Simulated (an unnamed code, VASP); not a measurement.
**HC8 (armchair C ribbon N=16 H edges) in two plane-wave programs**

One calculation is typed for both programs; each brings its own data sets. How far apart do they land? Of the first pair: The structure shown is the start of the unnamed-code relaxation below; VASP solves that cell, so the two are compared at the walk's first step.

Program: the unnamed code. Level of theory: plane waves, with VASP 6.6.1 beside it; PBE. Results are calculated unless marked as measured.

### 1. Set-up

The cell holds 36 atoms: 32 C and 4 H. Its edges and angles: a = 27.300 Å, b = 7.000 Å, c = 4.260 Å, α = 90.0°, β = 90.0°, γ = 90.0°. Vacuum lies along a and b. The structure's axis is c.

### 2. The unnamed code: relaxation, PBE

The unnamed code runs on its default PAW (the set named soft_2) files.

The two programs are compared at the cell with which this relaxation starts, whose forces are those of its first step.

The input, input.yaml:

```yaml
crystal:
  lattice:
    - [27.3, 0.0, 0.0]
    - [0.0, 7.0, 0.0]
    - [0.0, 0.0, 4.26]
  atoms:
    - { symbol: C, position: [0.162148248, 0.5, 0.0] }
    - { symbol: C, position: [0.252240268, 0.5, 0.0] }
    - { symbol: C, position: [0.342332288, 0.5, 0.0] }
    - { symbol: C, position: [0.432424309, 0.5, 0.0] }
    - { symbol: C, position: [0.522516329, 0.5, 0.0] }
    - { symbol: C, position: [0.612608349, 0.5, 0.0] }
    - { symbol: C, position: [0.702700369, 0.5, 0.0] }
    - { symbol: C, position: [0.792792389, 0.5, 0.0] }
    - { symbol: C, position: [0.162148248, 0.5, 0.333333333] }
    - { symbol: C, position: [0.252240268, 0.5, 0.333333333] }
    - { symbol: C, position: [0.342332288, 0.5, 0.333333333] }
    - { symbol: C, position: [0.432424309, 0.5, 0.333333333] }
    - { symbol: C, position: [0.522516329, 0.5, 0.333333333] }
    - { symbol: C, position: [0.612608349, 0.5, 0.333333333] }
    - { symbol: C, position: [0.702700369, 0.5, 0.333333333] }
    - { symbol: C, position: [0.792792389, 0.5, 0.333333333] }
    - { symbol: H, position: [0.871781519, 0.5, 0.374413146] }
    - { symbol: H, position: [0.128205128, 0.5, 0.458920188] }
    - { symbol: C, position: [0.207194258, 0.5, 0.5] }
    - { symbol: C, position: [0.297286278, 0.5, 0.5] }
    - { symbol: C, position: [0.387378298, 0.5, 0.5] }
    - { symbol: C, position: [0.477470319, 0.5, 0.5] }
    - { symbol: C, position: [0.567562339, 0.5, 0.5] }
    - { symbol: C, position: [0.657654359, 0.5, 0.5] }
    - { symbol: C, position: [0.747746379, 0.5, 0.5] }
    - { symbol: C, position: [0.837838399, 0.5, 0.5] }
    - { symbol: C, position: [0.207194258, 0.5, 0.833333333] }
    - { symbol: C, position: [0.297286278, 0.5, 0.833333333] }
    - { symbol: C, position: [0.387378298, 0.5, 0.833333333] }
    - { symbol: C, position: [0.477470319, 0.5, 0.833333333] }
    - { symbol: C, position: [0.567562339, 0.5, 0.833333333] }
    - { symbol: C, position: [0.657654359, 0.5, 0.833333333] }
    - { symbol: C, position: [0.747746379, 0.5, 0.833333333] }
    - { symbol: C, position: [0.837838399, 0.5, 0.833333333] }
    - { symbol: H, position: [0.128205128, 0.5, 0.874413146] }
    - { symbol: H, position: [0.871781519, 0.5, 0.958920188] }
kpoints:
  mp_grid: { grid: [1, 1, 19] }
scf:
  occupations: { method: fermi_dirac, width: 0.05 }
hamiltonian:
  xc: pbe
relax:
  cell: { fix: [a, b, alpha, beta, gamma] }
  max_steps: 45
  f_tol: 0.03
```

Launch:

```bash
$ dft run input.yaml --threads 4 --pin off --max-ram 16384MiB --backend cpu --events-out ev --progress --plain --runs-dir out
```

Numbers of over 12 decimals in the logs are rounded to 6 here.

What it wrote:

```text
Engine: dft, aarch64-unknown-linux-gnu
Pseudopotentials: kind: paw
Pseudopotential: C, paw, valence charge 4, recommended cutoff 420 eV (normal), C.paw
Pseudopotential: H, paw, valence charge 1, recommended cutoff 420 eV (normal), H.paw
Functional definition: PBE
  parameter kappa = 0.804
  parameter beta = 0.066725
  exchange = pbe_x(kappa = kappa, mu = beta*pi^2/3)
  correlation = pbe_c(beta = beta)
Crystal: 36 atoms, lattice volume = 814.086 Å³
Basis set: ecut = 420 eV, 15919 PW (Γ), exchange–correlation on 384×96×60 points (8 copies of the dense FFT grid, shifted against one another)
Bands: 102, of which v1, the nominal top of the filled ones, is band 66 counted from 1 (65 counted from 0)
Symmetry: 8 space group operations
Space group: Pmma (ITA 51), of the structure as read, at distance tolerance 9.3e-5 Å
k-points: 10 of 19
Non-local potential: C, projectors of the file, l = 0: 2, l = 1: 2, l = 2: 1
Non-local potential: H, projectors of the file, l = 0: 2, l = 1: 1
PAW form: soft (Blöchl's): semilocal exchange-correlation on the pseudo side does not see the compensation charge
PAW one-centre angular grid: C, 110 points (default); XC on 64 Gauss nodes
PAW one-centre angular grid: H, 110 points (default); XC on 64 Gauss nodes
Initial density: superposition of atomic densities (neutral atoms: chi_scale 0, normalization atom), corrected by the library's trained network
Initial wavefunctions: pseudopotential atomic-orbital guess
Functional: x = pbe(κ = 0.804, μ = 0.219515), c = pbe(β = 0.066725)
SCF iter   1: F=—  HF=-8093.146102 eV  |F-HF|=—  |Δ(HF+E_count)|=         —  Δρ=2.59e-3  dr2=1.57e-1  ethr=1.77e-3  ⟨swp⟩=10.0  Hψ=5986  notcnv=0  defer=195
preconditioner: auto → Resta (q_TF=auto, 2.015 Å⁻¹)  ε∞=2.1  [insulator: Δε(μ)=0.686 eV  Ē_g=14.520 eV  σ=0.050 eV  W_gap=1.00  n_scr=118 (ndim 8)  ℏωp=15.0 eV  f_vac=0.577  D(μ)=0.01/eV (n_scr^D=0)  ε∞_Penn≈2.1  vacuum switching on, ρ_ref=1.5e-2 e/Å³]
SCF iter   2: F=—  HF=-8093.131588 eV  |F-HF|=—  |Δ(HF+E_count)|=   1.45e-2  Δρ=2.01e-3  dr2=1.14e-1  ethr=1.19e-4  ⟨swp⟩=2.0  Hψ=1596  notcnv=0  defer=283
SCF iter   3: F=—  HF=-8093.118621 eV  |F-HF|=—  |Δ(HF+E_count)|=   1.30e-2  Δρ=1.09e-3  dr2=2.83e-2  ethr=8.60e-5  ⟨swp⟩=2.0  Hψ=1108  notcnv=0  defer=283
SCF iter   4: F=—  HF=-8093.115336 eV  |F-HF|=—  |Δ(HF+E_count)|=   3.28e-3  Δρ=5.47e-4  dr2=4.47e-3  ethr=2.14e-5  ⟨swp⟩=1.6  Hψ=1146  notcnv=0  defer=285
SCF iter   5: F=—  HF=-8093.115995 eV  |F-HF|=—  |Δ(HF+E_count)|=   6.59e-4  Δρ=1.92e-4  dr2=2.33e-4  ethr=3.39e-6  ⟨swp⟩=2.4  Hψ=1517  notcnv=0  defer=290
SCF iter   6: F=—  HF=-8093.116453 eV  |F-HF|=—  |Δ(HF+E_count)|=   4.58e-4  Δρ=7.63e-5  dr2=4.13e-5  ethr=1.77e-7  ⟨swp⟩=2.0  Hψ=1226  notcnv=0  defer=290
SCF iter   7: F=—  HF=-8093.117028 eV  |F-HF|=—  |Δ(HF+E_count)|=   5.75e-4  Δρ=1.92e-5  dr2=3.82e-6  ethr=3.13e-8  ⟨swp⟩=2.3  Hψ=1302  notcnv=0  defer=290
SCF iter   8: F=—  HF=-8093.117028 eV  |F-HF|=—  |Δ(HF+E_count)|=   9.46e-8  Δρ=6.12e-6  dr2=2.19e-7  ethr=2.90e-9  ⟨swp⟩=2.0  Hψ=1201  notcnv=0  defer=290
SCF iter   9: F=-8093.117029 eV  HF=-8093.117029 eV  |F-HF|=1.62e-7  |Δ(HF+E_count)|=   9.87e-7  Δρ=2.32e-6  dr2=3.80e-8  ethr=7.58e-11  ⟨swp⟩=4.1  Hψ=3035  notcnv=0
SCF 1 converged in 9 iterations: F = -8093.117029 eV  dr2 = 3.80e-8
  greatest PAW one-centre occupation: 0.674 electrons in one spin orbital (limit 2), on the C atom at site 32 (counted from 0), in its partial waves of l = 0
relax step   1: F+E_penalty+E_count = -8093.11702920 eV  Δ(F+E_penalty+E_count) = +0.000e0 eV  max|allowed force component| = 2.389e0 eV/Å  Δτ_max = 0.0000 Å  P = +0.752 GPa  Ω = 814.086 Å³  fix = [a, b, alpha, beta, gamma]  reactions: a +0.922, b +0.118 GPa  (9 SCF iters, dr2 threshold 1.00e-7 eV, accepted)
Crystal: 36 atoms, lattice volume = 817.779 Å³
Basis set: ecut = 420 eV, 16019 PW (Γ), exchange–correlation on 384×96×60 points (8 copies of the dense FFT grid, shifted against one another)
Initial density: handed on by an earlier stage of this run
Initial wavefunctions: those handed on with the density
iter 1 solved again at ethr=6.32e-5 eV; its pass at ethr=3.10e-3 eV (dr2=8.34e-2 eV) is discarded
SCF iter   1: F=—  HF=-8093.336840 eV  |F-HF|=—  |Δ(HF+E_count)|=         —  Δρ=3.62e-3  dr2=8.35e-2  ethr=6.32e-5  ⟨swp⟩=6.4  Hψ=4384  notcnv=0  defer=3
preconditioner: auto → Resta (q_TF=auto, 2.013 Å⁻¹)  ε∞=2.1  [insulator: Δε(μ)=0.694 eV  Ē_g=14.181 eV  σ=0.050 eV  W_gap=1.00  n_scr=118 (ndim 8)  ℏωp=14.9 eV  f_vac=0.582  D(μ)=0.00/eV (n_scr^D=0)  ε∞_Penn≈2.1  vacuum switching on, ρ_ref=1.5e-2 e/Å³]
SCF iter   2: F=—  HF=-8093.319204 eV  |F-HF|=—  |Δ(HF+E_count)|=   1.76e-2  Δρ=1.55e-3  dr2=2.39e-2  ethr=6.32e-5  ⟨swp⟩=3.9  Hψ=2018  notcnv=0  defer=1
SCF iter   3: F=—  HF=-8093.319394 eV  |F-HF|=—  |Δ(HF+E_count)|=   1.90e-4  Δρ=9.11e-4  dr2=2.75e-2  ethr=1.81e-5  ⟨swp⟩=3.2  Hψ=1845  notcnv=0  defer=21
[...]
Initial wavefunctions: pseudopotential atomic-orbital guess (no wavefunctions were taken with the density)
iter 1 solved again at ethr=4.78e-7 eV; its pass at ethr=3.10e-3 eV (dr2=6.31e-4 eV) is discarded
[...]
basis re-selected at this cell: Δ(F+E_penalty+E_count) = -5.604e-3 eV, ΔP = +0.009 GPa vs the last step (what re-selecting the basis moved, of the pressure what is left beyond the Pulay correction that the steps carried, after the strain that the cell walked since its last selection, with what the two solves' SCF thresholds leave and, on support functions, any second-order correction that the steps lacked; it is no m [...]
SCF converged after 6 iterations
Free energy (F): -8093.339481 eV
Harris-Foulkes:  -8093.339481 eV  (|F-HF|=2.59e-9)
Internal energy: -8093.339392 eV  (E = F + TS)
E sigma→0 (E₀):  -8093.339437 eV
Entropy (-TS):   -0.000089 eV (-0.002 meV/atom)
Fermi energy:    -0.084648 eV
--- Per-component energies (eV) ---
  E_band       = -1201.131335
  E_kinetic    = 2958.466912
  E_local      = -30082.834448  (includes V_loc(G=0)·N_el)
  E_nonlocal   = 880.380583
  E_hartree    = 13603.859173
  E_xc         = -1569.632010
  E_vxc        = -1944.607290  (∫ρ·V_xc dr)
  E_paw        = -3181.068055  (= ΣΔE_a)
  E_vpaw       = -220.251820  (= ΣTr[D̂ρ^β])
  E_aug_tail   = -0.005312  (compensation charges beyond the density's cutoff)
  E_ewald      = 9297.493767
  E_smearing   = -0.000089  (= −TS)
  E_closure    = -0.000000  (closes the sum)
  Σ components = -8093.339481   (vs F -8093.339481, Δ=0.00e0)
--- Forces (eV/Å), atoms counted from 1 ---
  atom   1  C     -0.00482014    -0.00000000     0.00991450
  atom   2  C     -0.00558257     0.00000000    -0.00320378
  atom   3  C      0.00254275     0.00000000    -0.00770747
  atom   4  C      0.00094274     0.00000000     0.00230016
  atom   5  C     -0.00338826     0.00000000    -0.00603577
  atom   6  C      0.00527208     0.00000000    -0.00547299
  atom   7  C     -0.00362418     0.00000000     0.00250462
  atom   8  C     -0.00300670    -0.00000000    -0.01080210
  atom   9  C     -0.00482014     0.00000000    -0.00991450
  atom  10  C     -0.00558257     0.00000000     0.00320378
  atom  11  C      0.00254275     0.00000000     0.00770747
  atom  12  C      0.00094274    -0.00000000    -0.00230016
  atom  13  C     -0.00338826    -0.00000000     0.00603577
  atom  14  C      0.00527208     0.00000000     0.00547299
  atom  15  C     -0.00362418    -0.00000000    -0.00250462
  atom  16  C     -0.00300670     0.00000000     0.01080210
  atom  17  H     -0.00451170    -0.00000000    -0.00238827
  atom  18  H      0.00451170     0.00000000     0.00238827
  atom  19  C      0.00300670    -0.00000000    -0.01080210
  atom  20  C      0.00362418     0.00000000     0.00250462
  atom  21  C     -0.00527208     0.00000000    -0.00547299
  atom  22  C      0.00338826     0.00000000    -0.00603577
  atom  23  C     -0.00094274     0.00000000     0.00230016
  atom  24  C     -0.00254275    -0.00000000    -0.00770747
[...]
atom  29  C     -0.00527208    -0.00000000     0.00547299
  atom  30  C      0.00338826    -0.00000000     0.00603577
  atom  31  C     -0.00094274    -0.00000000    -0.00230016
  atom  32  C     -0.00254275    -0.00000000     0.00770747
  atom  33  C      0.00558257    -0.00000000     0.00320378
  atom  34  C      0.00482014     0.00000000    -0.00991450
  atom  35  H      0.00451170    -0.00000000    -0.00238827
  atom  36  H     -0.00451170     0.00000000     0.00238827
  max |Σ_I F_I| component: 3.47e-18 eV/Å
--- Stress (GPa, compression-positive) ---
       -0.003402       0.000000       0.000000
        0.000000       0.134162       0.000000
        0.000000       0.000000       0.001674
  P = ⅓ Tr σ = 0.0441 GPa (0.441 kbar)
--- Relaxed structure (4 steps of the walk, 4 accepted, 1 SCFs on fresh bases) ---
  F+E_penalty+E_count = -8093.33948117 eV   max|allowed force component| = 1.080e-2 eV/Å   (the final SCF, on the basis selected at the relaxed cell)
  cell:  # Å, volume = 818.6687 Å³
    - [27.3, 0.0, 0.0]
    - [0.0, 7.0, 0.0]
    - [0.0, 0.0, 4.283981]
  atoms:
    - { symbol: C, position: [0.162294, 0.500000, 0.00681429] }
    - { symbol: C, position: [0.251522, 0.500000, -0.000161154] }
    - { symbol: C, position: [0.341995, 0.500000, -0.000215157] }
    - { symbol: C, position: [0.432283, 0.500000, 0.000403487] }
    - { symbol: C, position: [0.522547, 0.500000, -3.29740352191454e-5] }
    - { symbol: C, position: [0.612925, 0.500000, 1.2937008679684138e-5] }
    - { symbol: C, position: [0.703130, 0.500000, 0.00071121] }
    - { symbol: C, position: [0.793550, 0.500000, -0.00105685] }
    - { symbol: C, position: [0.162294, 0.500000, 0.326519] }
    - { symbol: C, position: [0.251522, 0.500000, 0.333494] }
    - { symbol: C, position: [0.341995, 0.500000, 0.333548] }
    - { symbol: C, position: [0.432283, 0.500000, 0.332930] }
    - { symbol: C, position: [0.522547, 0.500000, 0.333366] }
    - { symbol: C, position: [0.612925, 0.500000, 0.333320] }
    - { symbol: C, position: [0.703130, 0.500000, 0.332622] }
    - { symbol: C, position: [0.793550, 0.500000, 0.334390] }
    - { symbol: H, position: [0.872788, 0.500000, 0.386626] }
    - { symbol: H, position: [0.127212, 0.500000, 0.446708] }
    - { symbol: C, position: [0.206450, 0.500000, 0.498943] }
    - { symbol: C, position: [0.296870, 0.500000, 0.500711] }
    - { symbol: C, position: [0.387075, 0.500000, 0.500013] }
    - { symbol: C, position: [0.477453, 0.500000, 0.499967] }
    - { symbol: C, position: [0.567717, 0.500000, 0.500403] }
    - { symbol: C, position: [0.658005, 0.500000, 0.499785] }
    - { symbol: C, position: [0.748478, 0.500000, 0.499839] }
    - { symbol: C, position: [0.837706, 0.500000, 0.506814] }
    - { symbol: C, position: [0.206450, 0.500000, 0.834390] }
    - { symbol: C, position: [0.296870, 0.500000, 0.832622] }
    - { symbol: C, position: [0.387075, 0.500000, 0.833320] }
    - { symbol: C, position: [0.477453, 0.500000, 0.833366] }
    - { symbol: C, position: [0.567717, 0.500000, 0.832930] }
    - { symbol: C, position: [0.658005, 0.500000, 0.833548] }
    - { symbol: C, position: [0.748478, 0.500000, 0.833494] }
    - { symbol: C, position: [0.837706, 0.500000, 0.826519] }
    - { symbol: H, position: [0.127212, 0.500000, 0.886626] }
    - { symbol: H, position: [0.872788, 0.500000, 0.946708] }
```

The job ended after 82 s (4 threads of Arm Neoverse V1, shared host; peak memory 2.4 GiB).

The column dr2 measures how far the density is from self-consistency, as an energy; F and HF (Harris–Foulkes) agree once it is small.

### 3. VASP: single point, PBE, start cell, pair 1

The same cell, functional, mesh and smearing now go to VASP, with its own data sets.

Lines of VASP's logs that name or quote its potential files are left out.

The input, INCAR:

```
SYSTEM = HC8
PREC = Accurate
ENCUT = 520
EDIFF = 1E-06
NELM = 120
ISMEAR = -1
SIGMA = 0.05
LREAL = Auto
ALGO = Normal
GGA = PE
NBANDS = 92
LORBIT = 11
LWAVE = .FALSE.
LCHARG = .FALSE.
ISIF = 2
LASPH = .TRUE.
GGA_COMPAT = .FALSE.
EFERMI = MIDGAP
KPAR = 4
```

The input, POSCAR:

```
HC8
1.0
   27.3000000000      0.0000000000      0.0000000000
    0.0000000000      7.0000000000      0.0000000000
    0.0000000000      0.0000000000      4.2600000000
C H
32 4
Direct
    0.1621549084      0.5000000000      0.0000000000
    0.2522469597      0.5000000000      0.0000000000
    0.3423389744      0.5000000000      0.0000000000
    0.4324309890      0.5000000000      0.0000000000
    0.5225230037      0.5000000000      0.0000000000
    0.6126150183      0.5000000000      0.0000000000
    0.7027070330      0.5000000000      0.0000000000
    0.7927990476      0.5000000000      0.0000000000
    0.1621549084      0.5000000000      0.3333333333
    0.2522469597      0.5000000000      0.3333333333
    0.3423389744      0.5000000000      0.3333333333
    0.4324309890      0.5000000000      0.3333333333
    0.5225230037      0.5000000000      0.3333333333
    0.6126150183      0.5000000000      0.3333333333
    0.7027070330      0.5000000000      0.3333333333
    0.7927990476      0.5000000000      0.3333333333
    0.2072009524      0.5000000000      0.5000000000
    0.2972929670      0.5000000000      0.5000000000
    0.3873849817      0.5000000000      0.5000000000
    0.4774769963      0.5000000000      0.5000000000
    0.5675690110      0.5000000000      0.5000000000
    0.6576610256      0.5000000000      0.5000000000
    0.7477530403      0.5000000000      0.5000000000
    0.8378450916      0.5000000000      0.5000000000
    0.2072009524      0.5000000000      0.8333333333
    0.2972929670      0.5000000000      0.8333333333
    0.3873849817      0.5000000000      0.8333333333
    0.4774769963      0.5000000000      0.8333333333
    0.5675690110      0.5000000000      0.8333333333
    0.6576610256      0.5000000000      0.8333333333
    0.7477530403      0.5000000000      0.8333333333
    0.8378450916      0.5000000000      0.8333333333
    0.8717882051      0.5000000000      0.3744131455
    0.1282117949      0.5000000000      0.4589201878
    0.1282117949      0.5000000000      0.8744131455
    0.8717882051      0.5000000000      0.9589201878
```

The input, KPOINTS:

```
Automatic mesh
0
Gamma
1 1 19
0 0 0
```

The projector-augmented-wave data sets are C and H (PBE family, release 64).

Launch:

```bash
$ mpirun -np 4 vasp_std
```

What it wrote:

```text
[banner, memory and clock lines left out]
running    4 mpi-ranks, on    1 nodes
[...]
LDA part: xc-table for (Slater+PW92), standard interpolation
 POSCAR, INCAR and KPOINTS ok, starting setup
[...]
entering main loop
       N       E                     dE             d eps       ncg     rms          rms(c)
DAV:   1     0.993236373986E+03    0.99324E+03   -0.55570E+04  1872   0.117E+03
DAV:   2    -0.176744526273E+03   -0.11700E+04   -0.11139E+04  2604   0.279E+02
DAV:   3    -0.327011486854E+03   -0.15027E+03   -0.14936E+03  2208   0.103E+02
DAV:   4    -0.331403223888E+03   -0.43917E+01   -0.43804E+01  2344   0.211E+01
[...]
DAV:  21    -0.308235420634E+03   -0.21905E-05   -0.15627E-07  1396   0.141E-03    0.261E-04
DAV:  22    -0.308235421973E+03   -0.13382E-05   -0.97143E-08  1384   0.787E-04    0.136E-04
DAV:  23    -0.308235422616E+03   -0.64316E-06   -0.50555E-08  1316   0.477E-04
   1 F= -.30823542E+03 E0= -.30823537E+03  d E =-.107020E-03
```

OUTCAR, selected parts (step 3):

```text
  Total        5.7598927      0.3993864      7.3216142      0.0000000     -0.0000000     -0.0000000
  in kB       11.3358656      0.7860199     14.4094411      0.0000000     -0.0000000     -0.0000000
  external PRESSURE =       8.8437756 kB  Pullay stress =       0.0000000 kB

 POSITION                                       TOTAL-FORCE (eV/Angst)
 -----------------------------------------------------------------------------------
      4.42683      3.50000      0.00000         0.925082      0.000000      2.377080
      6.88634      3.50000      0.00000        -0.303771     -0.000000      0.004181
      9.34585      3.50000      0.00000         0.043713     -0.000000     -0.098743
     11.80537      3.50000      0.00000         0.025402     -0.000000      0.104215
     14.26488      3.50000      0.00000        -0.057689     -0.000000     -0.038268
     16.72439      3.50000      0.00000         0.102650      0.000000     -0.021368
     19.18390      3.50000      0.00000        -0.133499     -0.000000      0.211828
     21.64341      3.50000      0.00000         0.403202      0.000000     -0.599426
      4.42683      3.50000      1.42000         0.925082     -0.000000     -2.377080
      6.88634      3.50000      1.42000        -0.303771     -0.000000     -0.004181
      9.34585      3.50000      1.42000         0.043713      0.000000      0.098743
     11.80537      3.50000      1.42000         0.025402      0.000000     -0.104215
     14.26488      3.50000      1.42000        -0.057689      0.000000      0.038268
     16.72439      3.50000      1.42000         0.102650      0.000000      0.021368
[...]
-----------------------------------------------------------------------------------
    total drift:                               -0.000000     -0.000000      0.000155

  FREE ENERGIE OF THE ION-ELECTRON SYSTEM (eV)
  ---------------------------------------------------
  free  energy   TOTEN  =      -308.2354226158 eV

  energy  without entropy=     -308.2353155957  energy(sigma->0) =     -308.23536911

[... 3 further parts left out ...]
[key lines of the parts left out:]
E-fermi :  -0.8585
```

### 4. Comparison

Known differences besides the potentials themselves: the cutoff is 420 eV in the unnamed code and 520 eV in VASP (PREC = Accurate, projectors in real space). Total energies have different zeros and are not compared.

Forces on 7 of the 36 atoms, those with the largest forces and the largest differences (eV/Å; atoms numbered as in POSCAR):

| atom | unnamed code x, y, z | VASP x, y, z |
| --- | --- | --- |
| C1 | 0.947, 0.000, 2.389 | 0.925, 0.000, 2.377 |
| C9 | 0.947, 0.000, -2.389 | 0.925, 0.000, -2.377 |
| C16 | 0.405, 0.000, 0.603 | 0.403, 0.000, 0.599 |
| C17 | -0.405, 0.000, -0.603 | -0.403, 0.000, -0.599 |
| C24 | -0.947, 0.000, 2.389 | -0.925, 0.000, 2.377 |
| C25 | -0.405, 0.000, 0.603 | -0.403, 0.000, 0.599 |
| C32 | -0.947, 0.000, -2.389 | -0.925, 0.000, -2.377 |

The forces differ by 6.2 meV/Å r.m.s., which is 1.2 % of the r.m.s. force of 0.528 eV/Å (both taken over all components).

### 5. The unnamed code: relaxation, PBE

This run makes the geometry at which the two programs are then compared. The cell compared in this pair holds 818.67 Å³, against 814.09 Å³ for the pair before.

The structure compared here is the end of the unnamed-code relaxation.

This is the run of step 2 again, met here at its other cell.

(Continued in part 2 of 2.)

[Lines on the potential files, build, host, timing and source positions are cut from VASP's logs without a mark.]

[Logs are printed without paths, hosts, clocks, repeated set-up lines and the standing remarks that a program may print on its own settings, such as how far it seeks lower states.]

[Hosts, paths, dates, database ids (printed as entryN), source tags and the programs' standing remarks are cut or masked in the printed files.]

[VASP runs that did not converge can be left out without a line of their own.]
